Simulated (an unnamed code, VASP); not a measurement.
## Cross-check of GaN (GaN (110), 5 units) between VASP and the unnamed code

Aim: how closely do two programs agree when they are given the same cell, functional and k mesh? The cell is taken from a series of runs on this material, whose earlier steps may have relaxed, scaled, displaced or heated it; both programs get it as it stands.

Method: plane waves, with VASP 6.6.1 beside it; PBE, in the unnamed code.

### 1. Set-up

The cell holds 10 atoms: 5 Ga and 5 N. Its edges and angles: a = 3.182 Å, b = 4.500 Å, c = 24.364 Å, α = 90.0°, β = 90.0°, γ = 90.0°. It derives from GaN (zincblende GaN). Vacuum lies along c.

Coordinates:

```xyz
10
Lattice="3.1820 0.0000 0.0000 0.0000 4.5000 0.0000 0.0000 0.0000 24.3640" Properties=species:S:1:pos:R:3
Ga    1.5910    2.4190    9.1423
Ga    0.0000    4.4533   10.5207
Ga    1.5910    2.2064   12.1820
Ga    0.0000    4.4533   13.8433
Ga    1.5910    2.4190   15.2217
N     0.0000    3.3422    8.8986
N     1.5910    1.0720   10.5519
N     0.0000    3.3456   12.1820
N     1.5910    1.0720   13.8121
N     0.0000    3.3422   15.4654
```

### 2. VASP: single point, PBE, pair 1

With cell and atoms fixed, the geometry can't cause a difference; cores, projectors, grids and the points listed under the comparison can.

Lines of VASP's logs that name or quote its potential files are left out.

File INCAR:

```
SYSTEM = GaN
PREC = Accurate
ENCUT = 520
EDIFF = 1E-06
NELM = 120
ISMEAR = 0
SIGMA = 0.01
LREAL = .FALSE.
ALGO = Normal
GGA = PE
NBANDS = 55
LORBIT = 11
LWAVE = .FALSE.
LCHARG = .FALSE.
ISIF = 2
LDIPOL = .TRUE.
IDIPOL = 3
DIPOL = 0.5 0.5 0.5
LVHAR = .TRUE.
LASPH = .TRUE.
GGA_COMPAT = .FALSE.
EFERMI = MIDGAP
NELMDL = -8
KPAR = 4
```

File POSCAR:

```
GaN
1.0
    3.1819805200      0.0000000000      0.0000000000
    0.0000000000      4.5000000000      0.0000000000
    0.0000000000      0.0000000000     24.3639610307
Ga N
5 5
Direct
    0.5000000000      0.5375508831      0.3752386727
    0.0000000000      0.9896247836      0.4318124188
    0.5000000000      0.4903132381      0.5000000004
    0.0000000000      0.9896247836      0.5681875820
    0.5000000000      0.5375508831      0.6247613282
    0.0000000000      0.7427177320      0.3652346242
    0.5000000000      0.2382114260      0.4330940007
    0.0000000000      0.7434771125      0.5000000004
    0.5000000000      0.2382114260      0.5669060002
    0.0000000000      0.7427177320      0.6347653768
```

File KPOINTS:

```
Automatic mesh
0
Gamma
8 6 1
0 0 0
```

Potentials, in the order of the species: Ga_d and N (PBE family, release 64).

Launch:

```sh
$ mpirun -np 4 vasp_std
```

Numbers of over 12 decimals in the logs are rounded to 6 here.

What it wrote:

```text
[banner, memory and clock lines left out]
running    4 mpi-ranks, on    1 nodes
 distrk:  each k-point on    1 cores,    4 groups
 distr:  one band on    1 cores,    1 groups

 POSCAR found type information on POSCAR GaN
 POSCAR found :  2 types and      10 ions
 LDA part: xc-table for (Slater+PW92), standard interpolation
 POSCAR, INCAR and KPOINTS ok, starting setup
 FFT: planning ... GRIDC
 FFT: planning ... GRID_SOFT
 FFT: planning ... GRID
 WAVECAR not read
 entering main loop
       N       E                     dE             d eps       ncg     rms          rms(c)
DAV:   1     0.101060283237E+04    0.10106E+04   -0.42254E+04  2421   0.202E+03
DAV:   2     0.127446876696E+03   -0.88316E+03   -0.84938E+03  2684   0.577E+02
DAV:   3    -0.490680704239E+02   -0.17651E+03   -0.17172E+03  2658   0.200E+02
DAV:   4    -0.683821710560E+02   -0.19314E+02   -0.19107E+02  3096   0.665E+01
DAV:   5    -0.691010253726E+02   -0.71885E+00   -0.71706E+00  3009   0.127E+01
DAV:   6    -0.691185946835E+02   -0.17569E-01   -0.17563E-01  3143   0.204E+00
DAV:   7    -0.691190661764E+02   -0.47149E-03   -0.47144E-03  3241   0.268E-01
DAV:   8    -0.691190721527E+02   -0.59763E-05   -0.59761E-05  3135   0.354E-02    0.179E+01
DAV:   9    -0.573323043133E+02    0.11787E+02   -0.43236E+01  4008   0.622E+01    0.510E+00
DAV:  10    -0.577432706550E+02   -0.41097E+00   -0.69522E+00  2506   0.143E+01    0.462E+00
DAV:  11    -0.576314548103E+02    0.11182E+00   -0.70440E-01  3279   0.105E+01    0.190E+00
DAV:  12    -0.575897510746E+02    0.41704E-01   -0.21010E-01  2786   0.867E+00    0.449E-01
DAV:  13    -0.575943240877E+02   -0.45730E-02   -0.77783E-02  2580   0.354E+00    0.367E-01
DAV:  14    -0.575948510886E+02   -0.52700E-03   -0.22301E-02  3089   0.208E+00    0.201E-01
[...]
DAV:  23    -0.575951941825E+02   -0.57800E-04   -0.41596E-06  1742   0.131E-02    0.169E-03
DAV:  24    -0.575952061838E+02   -0.12001E-04   -0.98782E-07  1922   0.164E-02    0.755E-04
DAV:  25    -0.575952213056E+02   -0.15122E-04   -0.75070E-07  1658   0.823E-03    0.858E-04
DAV:  26    -0.575952348017E+02   -0.13496E-04   -0.62715E-07  1815   0.371E-03    0.446E-04
DAV:  27    -0.575952421709E+02   -0.73693E-05   -0.25412E-07  1748   0.330E-03    0.308E-04
DAV:  28    -0.575952465437E+02   -0.43728E-05   -0.11851E-07  1671   0.218E-03    0.329E-04
DAV:  29    -0.575952477232E+02   -0.11795E-05   -0.48742E-08  1745   0.213E-03    0.202E-04
DAV:  30    -0.575952479562E+02   -0.23301E-06   -0.16964E-08  1429   0.125E-03
   1 F= -.57595248E+02 E0= -.57595248E+02  d E =0.000000E+00
```

Hardware: 4 MPI ranks of Intel Xeon 6975P-C (Granite Rapids), shared host.

From OUTCAR (step 2):

```text
ion  position               nearest neighbor table
   1  0.500  0.538  0.375-   6 1.86   6 1.86   7 1.95
   2  0.000  0.990  0.432-   7 1.95   7 1.95   6 1.97   8 2.00
   3  0.500  0.490  0.500-   8 1.96   8 1.96   7 1.99   9 1.99
   4  0.000  0.990  0.568-   9 1.95   9 1.95  10 1.97   8 2.00
   5  0.500  0.538  0.625-  10 1.86  10 1.86   9 1.95
   6  0.000  0.743  0.365-   1 1.86   1 1.86   2 1.97
   7  0.500  0.238  0.433-   2 1.95   2 1.95   1 1.95   3 1.99
   8  0.000  0.743  0.500-   3 1.96   3 1.96   4 2.00   2 2.00
   9  0.500  0.238  0.567-   4 1.95   4 1.95   5 1.95   3 1.99
  10  0.000  0.743  0.635-   5 1.86   5 1.86   4 1.97

  LATTYP: Found a simple orthorhombic cell.
 ALAT       =     3.1819805200
 B/A-ratio  =     1.4142135603
 C/A-ratio  =     7.6568542383

 Subroutine GETGRP returns: Found  4 space group operations
 (whereof  4 operations were pure point group operations)

The static configuration has the point symmetry C_2v.

 Found     20 irreducible k-points:

   k-points           NKPTS =     20   k-points in BZ     NKDIM =     20   number of bands    NBANDS=     55

   dimension x,y,z NGX =    24 NGY =   36 NGZ =  192
   dimension x,y,z NGXF=    48 NGYF=   72 NGZF=  384

   ENCUT  =  520.0 eV  38.22 Ry    6.18 a.u.   5.92  8.37 45.30*2*pi/ulx,y,z

   NELECT =      90.0000    total number of electrons

 k-points in reciprocal lattice and weights: Automatic mesh
   0.00000000  0.00000000  0.00000000       0.021
   0.12500000  0.00000000  0.00000000       0.042
   0.25000000  0.00000000  0.00000000       0.042
   0.37500000  0.00000000  0.00000000       0.042
   0.50000000  0.00000000  0.00000000       0.021
   0.00000000  0.16666667  0.00000000       0.042
   0.12500000  0.16666667  0.00000000       0.083
   0.25000000  0.16666667  0.00000000       0.083
   0.37500000  0.16666667  0.00000000       0.083
[...]
0.37500000  0.50000000  0.00000000       0.042
   0.50000000  0.50000000  0.00000000       0.021

 dipolmoment           0.000000      0.000000     -0.000001 electrons x Angstroem

 average (electrostatic) potential at core
       1 -71.2518       2 -70.9923       3 -71.1682       4 -70.9923       5 -71.2518
       6 -69.0992       7 -69.7443       8 -69.5124       9 -69.7443      10 -69.0992

 E-fermi :  -1.4012

 k-point     1 :       0.0000    0.0000    0.0000
  band No.  band energies     occupation
    ...
     41      -3.1197      2.00000
     42      -2.5382      2.00000
     43      -2.2755      2.00000
     44      -2.2680      2.00000
     45      -2.2583      2.00000
     46      -0.6543      0.00000
     47       0.5898      0.00000
     48       1.4915      0.00000
     49       2.3512      0.00000
     50       2.8433      0.00000
    ...

 k-point     2 :       0.1250    0.0000    0.0000
  band No.  band energies     occupation
    ...
     41      -3.7153      2.00000
     42      -3.1963      2.00000
     43      -3.0635      2.00000
     44      -2.3234      2.00000
     45      -2.2534      2.00000
     46       0.0013      0.00000
     47       0.8681      0.00000
     48       1.7956      0.00000
     49       2.6673      0.00000
     50       2.8826      0.00000
    ...

 k-point     3 :       0.2500    0.0000    0.0000
  band No.  band energies     occupation
    ...
     41      -4.1363      2.00000
     42      -3.7216      2.00000
     43      -3.5268      2.00000
     44      -2.6535      2.00000
     45      -2.3020      2.00000
     46       0.8401      0.00000
     47       1.2960      0.00000
     48       1.9849      0.00000
     49       2.2460      0.00000
     50       3.1354      0.00000
    ...

  Total        4.7173481      1.8799227      0.0442703      0.0000000      0.0000000      0.0000000
  in kB       21.6645952      8.6336145      0.2033129      0.0000000      0.0000000      0.0000000
  external PRESSURE =      10.1671742 kB  Pullay stress =       0.0000000 kB

  energy-cutoff  :      520.00
  volume of cell :      348.87
      direct lattice vectors                 reciprocal lattice vectors
     3.181980520  0.000000000  0.000000000     0.314269680  0.000000000  0.000000000
     0.000000000  4.500000000  0.000000000     0.000000000  0.222222222  0.000000000
     0.000000000  0.000000000 24.363961031     0.000000000  0.000000000  0.041044229

 POSITION                                       TOTAL-FORCE (eV/Angst)
 -----------------------------------------------------------------------------------
      1.59099      2.41898      9.14230        -0.000000      0.023710     -0.011812
      0.00000      4.45331     10.52066         0.000000      0.001998     -0.001262
      1.59099      2.20641     12.18198         0.000000      0.007370      0.000000
      0.00000      4.45331     13.84330         0.000000      0.001998      0.001262
      1.59099      2.41898     15.22166        -0.000000      0.023710      0.011812
      0.00000      3.34223      8.89856         0.000000     -0.020267     -0.004758
      1.59099      1.07195     10.55189         0.000000     -0.007377     -0.002926
      0.00000      3.34565     12.18198         0.000000     -0.003498      0.000000
      1.59099      1.07195     13.81208         0.000000     -0.007377      0.002926
      0.00000      3.34223     15.46540         0.000000     -0.020267      0.004758
 -----------------------------------------------------------------------------------
    total drift:                                0.000000     -0.000572     -0.000108

  FREE ENERGIE OF THE ION-ELECTRON SYSTEM (eV)
  ---------------------------------------------------
  free  energy   TOTEN  =       -57.5952479562 eV

  energy  without entropy=      -57.5952479562  energy(sigma->0) =      -57.59524796

 vacuum level on the upper side and lower side of the slab         3.635         3.635

 total charge
# of ion       s       p       d       tot
------------------------------------------
    1        0.859   0.846  10.149  11.854
    2        0.787   0.880  10.170  11.837
    3        0.788   0.869  10.160  11.816
    4        0.787   0.880  10.170  11.837
    5        0.859   0.846  10.149  11.854
    6        1.251   2.439   0.000   3.689
    7        1.232   2.499   0.000   3.731
    8        1.230   2.488   0.000   3.718
    9        1.232   2.499   0.000   3.731
   10        1.251   2.439   0.000   3.689
--------------------------------------------------
tot         10.273  16.684  50.797  77.755

[... 3 further parts left out ...]
```

### 3. The unnamed code: single point, PBE, pair 1

The unnamed code runs on its PAW soft_1 files.

The same cell, functional and mesh now go to the unnamed code, which takes its cutoff from its data sets.

File input.yaml:

```yaml
crystal:
  lattice:
    - [3.18198052, 0.0, 0.0]
    - [0.0, 4.5, 0.0]
    - [0.0, 0.0, 24.3639610307]
  atoms:
    - { symbol: Ga, position: [0.5, 0.5375508781, 0.3752386727] }
    - { symbol: "N", position: [0.0, 0.7427177215, 0.3652346279] }
    - { symbol: Ga, position: [0.0, -0.0103752117, 0.4318124163] }
    - { symbol: "N", position: [0.5, 0.2382114208, 0.4330940006] }
    - { symbol: Ga, position: [0.5, 0.4903132381, 0.4999999948] }
    - { symbol: "N", position: [0.0, 0.7434771125, 0.4999999994] }
    - { symbol: Ga, position: [0.0, -0.010375221, 0.5681875795] }
    - { symbol: "N", position: [0.5, 0.2382114311, 0.5669060001] }
    - { symbol: Ga, position: [0.5, 0.5375508881, 0.6247613282] }
    - { symbol: "N", position: [0.0, 0.7427177426, 0.6347653805] }
kpoints:
  mp_grid: { grid: [8, 6, 1] }
hamiltonian:
  xc: pbe
  pseudopotentials: { kind: paw, paw: { folder: soft_1 } }
scf:
  occupations: { method: fixed }
  convergence: { dr2_threshold: 1.0e-09 }
efield:
  axis: 3
  dipole_correction: true
  ramp_position: 0.97
  ramp_width: 0.06
output:
  eigenvalues: true
  write_potential: true
  write_density: true
  volumetric_format: npy
```

Launch:

```sh
$ dft run input.yaml --threads 4 --pin off --max-ram 8192MiB --backend cpu --events-out ev --progress --plain --runs-dir out
```

What it wrote:

```text
Engine: dft, aarch64-unknown-linux-gnu
Pseudopotentials: kind: paw
Pseudopotential: Ga, paw, valence charge 13, recommended cutoff 420 eV (normal), soft_1/Ga.paw
Pseudopotential: N, paw, valence charge 5, recommended cutoff 420 eV (normal), soft_1/N.paw
Functional definition: PBE
  parameter kappa = 0.804
  parameter beta = 0.066725
  exchange = pbe_x(kappa = kappa, mu = beta*pi^2/3)
  correlation = pbe_c(beta = beta)
Crystal: 10 atoms, lattice volume = 348.865 Å³
Basis set: ecut = 420 eV, 6813 PW (Γ)
Bands: 55, of which v1, the nominal top of the filled ones, is band 45 counted from 1 (44 counted from 0)
Symmetry: 2 space group operations
k-points: 20 of 48 (time reversal used)
Non-local potential: Ga, projectors of the file, l = 0: 2, l = 1: 2, l = 2: 3, l = 3: 1
Non-local potential: N, projectors of the file, l = 0: 2, l = 1: 2, l = 2: 1
PAW form: soft (Blöchl's): semilocal exchange-correlation on the pseudo side does not see the compensation charge
PAW one-centre angular grid: Ga, 590 points (default); XC on 64 Gauss nodes
PAW one-centre angular grid: N, 110 points (default); XC on 64 Gauss nodes
Initial density: superposition of atomic densities (neutral atoms: chi_scale 0, normalization atom)
Initial wavefunctions: pseudopotential atomic-orbital guess
Functional: x = pbe(κ = 0.804, μ = 0.219515), c = pbe(β = 0.066725)
SCF iter   1: F=—  HF=-20847.443515 eV  |F-HF|=—  |Δ(HF+E_count)|=         —  Δρ=9.62e-2  dr2=3.99e1  ethr=3.10e-3  p=0.000 e·Å  D=1.06e-12 V/Å  ΔV_dip=-0.00 eV  dr2_dipole=6.25e-10  V_vac-E_F(+/−)=10.49/10.49 eV  ⟨swp⟩=5.0  Hψ=4065  notcnv=0  defer=147
efield: sawtooth ramp at fractional position 0.9700 (set: `efield.ramp_position`, or a place that a band, a saddle search or an elastic batch's reference lends), width 0.0600; the density the first Hamiltonian is built on has a dipole p = 0.000 e·Å; the dipole correction subtracts the counter field D = 1.06e-12 V/Å, which shifts the + side's vacuum level by -0.00 eV against the − side's; the planar-averaged density in the ramp window peaks in size at 8.0e-7 e/Å³
preconditioner: auto → Resta (q_TF=auto, 2.177 Å⁻¹)  ε∞=2.5  [insulator: Δε(μ)=3.276 eV  Ē_g=15.380 eV  n_scr=56 (ndim 8)  ℏωp=18.9 eV  f_vac=0.606  ε∞_Penn≈2.5  vacuum switching on, ρ_ref=1.7e-2 e/Å³]
SCF iter   2: F=—  HF=-20836.992471 eV  |F-HF|=—  |Δ(HF+E_count)|=    1.05e1  Δρ=3.91e-2  dr2=2.86e0  ethr=3.10e-3  p=0.000 e·Å  D=1.08e-5 V/Å  ΔV_dip=-0.00 eV  dr2_dipole=2.98e-9  V_vac-E_F(+/−)=6.41/6.41 eV  ⟨swp⟩=3.8  Hψ=2698  notcnv=0  defer=153  κ⁻¹=1.0e0(r=1)
SCF iter   3: F=—  HF=-20836.456350 eV  |F-HF|=—  |Δ(HF+E_count)|=   5.36e-1  Δρ=1.55e-2  dr2=5.61e-1  ethr=3.10e-3  p=-0.000 e·Å  D=-6.47e-7 V/Å  ΔV_dip=0.00 eV  dr2_dipole=1.85e-10  V_vac-E_F(+/−)=6.43/6.43 eV  ⟨swp⟩=2.8  Hψ=2096  notcnv=0  defer=150
density mixer auto → msr1: gapped (density of states about μ 0.14 of a free-electron gas's, 56 screened modes)
SCF iter   4: F=—  HF=-20836.420182 eV  |F-HF|=—  |Δ(HF+E_count)|=   3.62e-2  Δρ=7.38e-3  dr2=1.77e-1  ethr=6.23e-4  p=-0.000 e·Å  D=-5.43e-6 V/Å  ΔV_dip=0.00 eV  dr2_dipole=1.26e-11  V_vac-E_F(+/−)=6.04/6.04 eV  ⟨swp⟩=2.0  Hψ=1305  notcnv=0  defer=160
SCF iter   5: F=—  HF=-20836.402260 eV  |F-HF|=—  |Δ(HF+E_count)|=   1.79e-2  Δρ=1.34e-3  dr2=6.70e-3  ethr=1.97e-4  p=-0.000 e·Å  D=-5.69e-6 V/Å  ΔV_dip=0.00 eV  dr2_dipole=3.81e-10  V_vac-E_F(+/−)=5.81/5.81 eV  ⟨swp⟩=2.2  Hψ=1601  notcnv=0  defer=158
SCF iter   6: F=—  HF=-20836.402296 eV  |F-HF|=—  |Δ(HF+E_count)|=   3.65e-5  Δρ=6.46e-4  dr2=1.02e-3  ethr=7.44e-6  p=-0.000 e·Å  D=-1.63e-6 V/Å  ΔV_dip=0.00 eV  dr2_dipole=9.78e-14  V_vac-E_F(+/−)=5.80/5.80 eV  ⟨swp⟩=2.8  Hψ=2079  notcnv=0  defer=160
SCF iter   7: F=—  HF=-20836.403052 eV  |F-HF|=—  |Δ(HF+E_count)|=   7.56e-4  Δρ=1.93e-4  dr2=1.20e-4  ethr=1.14e-6  p=-0.000 e·Å  D=-1.60e-6 V/Å  ΔV_dip=0.00 eV  dr2_dipole=1.04e-10  V_vac-E_F(+/−)=5.79/5.79 eV  ⟨swp⟩=2.1  Hψ=1956  notcnv=0  defer=160
SCF iter   8: F=—  HF=-20836.403141 eV  |F-HF|=—  |Δ(HF+E_count)|=   8.91e-5  Δρ=1.15e-4  dr2=5.01e-5  ethr=1.34e-7  p=0.000 e·Å  D=1.46e-6 V/Å  ΔV_dip=-0.00 eV  dr2_dipole=1.22e-10  V_vac-E_F(+/−)=5.78/5.78 eV  ⟨swp⟩=2.0  Hψ=1909  notcnv=0  defer=158
SCF iter   9: F=—  HF=-20836.403142 eV  |F-HF|=—  |Δ(HF+E_count)|=   5.20e-7  Δρ=4.07e-5  dr2=5.32e-6  ethr=5.56e-8  p=-0.000 e·Å  D=-5.39e-7 V/Å  ΔV_dip=0.00 eV  dr2_dipole=2.36e-11  V_vac-E_F(+/−)=5.78/5.78 eV  ⟨swp⟩=2.0  Hψ=1849  notcnv=0  defer=147
SCF iter  10: F=—  HF=-20836.403258 eV  |F-HF|=—  |Δ(HF+E_count)|=   1.16e-4  Δρ=7.78e-6  dr2=1.60e-7  ethr=5.92e-9  p=0.000 e·Å  D=3.06e-7 V/Å  ΔV_dip=-0.00 eV  dr2_dipole=5.41e-12  V_vac-E_F(+/−)=5.78/5.78 eV  ⟨swp⟩=2.1  Hψ=1483  notcnv=0  defer=136
SCF iter  11: F=—  HF=-20836.403258 eV  |F-HF|=—  |Δ(HF+E_count)|=   2.58e-8  Δρ=2.45e-6  dr2=1.97e-8  ethr=1.78e-10  p=-0.000 e·Å  D=-3.76e-7 V/Å  ΔV_dip=0.00 eV  dr2_dipole=1.24e-11  V_vac-E_F(+/−)=5.78/5.78 eV  ⟨swp⟩=2.0  Hψ=1908  notcnv=0  defer=136
SCF iter  12: F=—  HF=-20836.403258 eV  |F-HF|=—  |Δ(HF+E_count)|=   7.86e-9  Δρ=9.36e-7  dr2=2.33e-9  ethr=2.19e-11  p=0.000 e·Å  D=3.91e-7 V/Å  ΔV_dip=-0.00 eV  dr2_dipole=1.41e-11  V_vac-E_F(+/−)=5.78/5.78 eV  ⟨swp⟩=2.0  Hψ=1891  notcnv=0  defer=136
SCF iter  13: F=-20836.403258 eV  HF=-20836.403258 eV  |F-HF|=4.84e-10  |Δ(HF+E_count)|=   3.37e-9  Δρ=4.07e-7  dr2=6.43e-10  ethr=1.11e-12  p=-0.000 e·Å  D=-7.99e-7 V/Å  ΔV_dip=0.00 eV  dr2_dipole=3.13e-11  V_vac-E_F(+/−)=5.78/5.78 eV  ⟨swp⟩=16.6  Hψ=5039  notcnv=0
SCF 1 converged in 13 iterations: F = -20836.403258 eV  dr2 = 6.43e-10
  greatest PAW one-centre occupation: 0.996 electrons in one spin orbital (limit 2), on the Ga atom at site 0 (counted from 0), in its partial waves of l = 2
WARN: The output density's exchange-correlation potential varies sharply where the density is thin. Do not read a vacuum level from v_tot or v_xc, or from such a field of the output density. On a cell that repeats whose density bears no net charge and no dipole along the vacuum's axis use v_es (v_loc + v_h of the components); under efield.dipole_correction with no amplitude use v_es + v_field, which holds any externa [...]
SCF converged after 13 iterations
Free energy (F): -20836.403258 eV
Harris-Foulkes:  -20836.403258 eV  (|F-HF|=4.84e-10)
Internal energy: -20836.403258 eV  (E = F + TS)
E sigma→0 (E₀):  -20836.403258 eV
Fermi energy:    -0.716325 eV
Dipole field:    D = 0.000005 V/Å  (p = 0.000009 e·Å, saw-weighted, corrected)
Work function:   Φ+ = 5.7786 eV   Φ− = 5.7787 eV
Levels:          The Fermi level and band energies are counted from a zero that moves with the ramp; work functions are not
--- Per-component energies (eV) ---
  E_band       = -959.051382
  E_kinetic    = 1195.854866
  E_local      = -103369.970175  (includes V_loc(G=0)·N_el)
  E_nonlocal   = -276.863799
  E_hartree    = 52155.158905
  E_xc         = -609.450975
  E_vxc        = -651.278975  (∫ρ·V_xc dr)
  E_paw        = -10615.173890  (= ΣΔE_a)
  E_vpaw       = -2167.116420  (= ΣTr[D̂ρ^β])
  E_aug_tail   = 0.003553  (compensation charges beyond the density's cutoff)
  E_efield     = 0.000000  (sawtooth field / dipole correction)
  E_vefield    = 0.000000  (∫n·V_field dr)
  E_ewald      = 40684.038256
  E_smearing   = -0.000000  (= −TS)
  E_closure    = 0.000000  (closes the sum)
  Σ components = -20836.403258   (vs F -20836.403258, Δ=0.00e0)
--- Band table (eV; the first three rows and the last of 20) ---
  k-point 0: bands = [... 41 lower, -1.1000, -0.8416, -0.8300, -0.8273, 0.7824, 2.0269, 2.9294, 3.7867, ... 6 higher]
  k-point 1: bands = [... 41 lower, -1.2012, -1.1644, -1.0123, -0.7163, 1.4774, 2.1329, 3.0404, 3.7854, ... 6 higher]
  k-point 2: bands = [... 41 lower, -1.4838, -1.4770, -1.0724, -0.7836, 2.3922, 2.5377, 3.3095, 4.0360, ... 6 higher]
  k-point 19: bands = [... 41 lower, -2.2983, -2.0972, -1.2453, -0.7905, 2.2548, 2.8817, 4.6064, 5.1867, ... 6 higher]
```

It took 14 s on 4 threads of Arm Neoverse V2, shared host; peak memory 0.92 GiB.

The column dr2 measures how far the density is from self-consistency, as an energy; F and HF (Harris–Foulkes) agree once it is small.

### 4. Comparison

Known differences besides the potentials themselves: fixed occupations in the unnamed code, narrow Gaussian smearing in VASP; the cutoff is 420 eV in the unnamed code and 520 eV in VASP. Total energies have different zeros and are not compared.

Compared:

```
              quantity  unnamed  VASP  difference
gap on the k mesh (eV)   1.499  1.494      +0.005
```

A gap on the mesh is an upper bound, since the band edges may lie between its points. Where the cell holds vacuum, a pressure given here is an average over it and none of the material.

(Continued in part 2 of 2.)

[Lines on the potential files, build, host, timing and source positions are cut from VASP's logs without a mark.]

[Logs are printed without paths, hosts, clocks, repeated set-up lines and the standing remarks that a program may print on its own settings, such as how far it seeks lower states.]

[Hosts, paths, dates, database ids (printed as entryN), source tags and the programs' standing remarks are cut or masked in the printed files.]

[VASP runs that did not converge can be left out without a line of their own.]
